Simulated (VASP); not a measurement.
**A VASP 6.6.1 single-point calculation on KCdCl₃**

INCAR

```
GGA = PE
LWAVE = .FALSE.
PREC = Accurate
LASPH = .TRUE.
LREAL = .FALSE.
ALGO = VeryFast
NSW = 0
ENCUT = 520
LCHARG = .FALSE.
SIGMA = 0.02
ISMEAR = -1
NBANDS = 29
NELM = 120
IBRION = -1
EDIFF = 1E-7
ISIF = 2
```

KPOINTS

```
KPOINTS created by Atomic Simulation Environment
0
Gamma
6 6 6
0 0 0
```

POSCAR

```
K  Cd Cl
 1.0000000000000000
     4.9832723677999997    0.0000000000000000    0.0000000000000000
     0.0000000000000000    4.9832723677999997    0.0000000000000000
     0.0000000000000000    0.0000000000000000    4.9832723677999997
 K   Cd  Cl
   1   1   3
Cartesian
  0.0000000000000000  0.0000000000000000  0.0000000000000000
  2.4916361838999999  2.4916361838999999  2.4916361838999999
  2.4916361838999999  2.4916361838999999  0.0000000000000000
  2.4916361838999999  0.0000000000000000  2.4916361838999999
  0.0000000000000000  2.4916361838999999  2.4916361838999999
```

The recommended PBE PAW datasets give the neutral cell 42 valence electrons.

Command

```
mpirun -np 1 vasp_std
```

How does this run end, and what does it give?

It converged. Results: gap between bands v and c on the k mesh 2.03 eV; least direct gap on the k mesh 3.20 eV; pressure 7.3 GPa. Band v is the last that the valence electrons fill when counted band by band, and c is the next.

OSZICAR

```
N       E                     dE             d eps       ncg     rms          rms(c)
RMM:   1     0.475872480185E+03    0.47587E+03   -0.15338E+04   580   0.114E+03
RMM:   2     0.114195840691E+03   -0.36168E+03   -0.39981E+03   580   0.281E+02
RMM:   3     0.260308354340E+02   -0.88165E+02   -0.10584E+03   580   0.131E+02
RMM:   4    -0.461057758886E+01   -0.30641E+02   -0.26072E+02   580   0.750E+01
RMM:   5    -0.118235758165E+02   -0.72130E+01   -0.68121E+01   580   0.370E+01
RMM:   6    -0.137942586979E+02   -0.19707E+01   -0.18664E+01   580   0.204E+01
RMM:   7    -0.144078813375E+02   -0.61362E+00   -0.59850E+00   580   0.117E+01
RMM:   8    -0.146337726631E+02   -0.22589E+00   -0.22164E+00   580   0.758E+00
RMM:   9    -0.147762202865E+02   -0.14245E+00   -0.14255E+00  2000   0.494E+00
RMM:  10    -0.148173460685E+02   -0.41126E-01   -0.37483E-01  2160   0.197E+00
...
RMM:  24    -0.139218806756E+02   -0.31594E-05   -0.22980E-05  1830   0.151E-02    0.528E-04
RMM:  25    -0.139218826045E+02   -0.19289E-05   -0.14095E-05  1668   0.113E-02    0.131E-04
RMM:  26    -0.139218838068E+02   -0.12022E-05   -0.88397E-06  1521   0.870E-03    0.141E-04
RMM:  27    -0.139218845716E+02   -0.76485E-06   -0.56601E-06  1396   0.676E-03    0.108E-04
RMM:  28    -0.139218850615E+02   -0.48985E-06   -0.36274E-06  1245   0.525E-03    0.113E-04
RMM:  29    -0.139218853727E+02   -0.31121E-06   -0.23371E-06  1179   0.410E-03    0.278E-05
RMM:  30    -0.139218855779E+02   -0.20520E-06   -0.15262E-06  1132   0.322E-03    0.436E-05
RMM:  31    -0.139218857123E+02   -0.13444E-06   -0.10073E-06  1042   0.253E-03    0.182E-05
RMM:  32    -0.139218858016E+02   -0.89269E-07   -0.67162E-07   965   0.200E-03
   1 F= -.13921886E+02 E0= -.13921886E+02  d E =-.867116E-12
```

On sound settings PBE gives a gap of 2.03 eV on its mesh and a pressure of 7.3 GPa for the intended cell.

Cost: the VASP run behind this (5 atoms in its input) took 2.6 min of wall time on one MPI rank of Intel Xeon Platinum 8488C. The host was shared, so the time is rough.
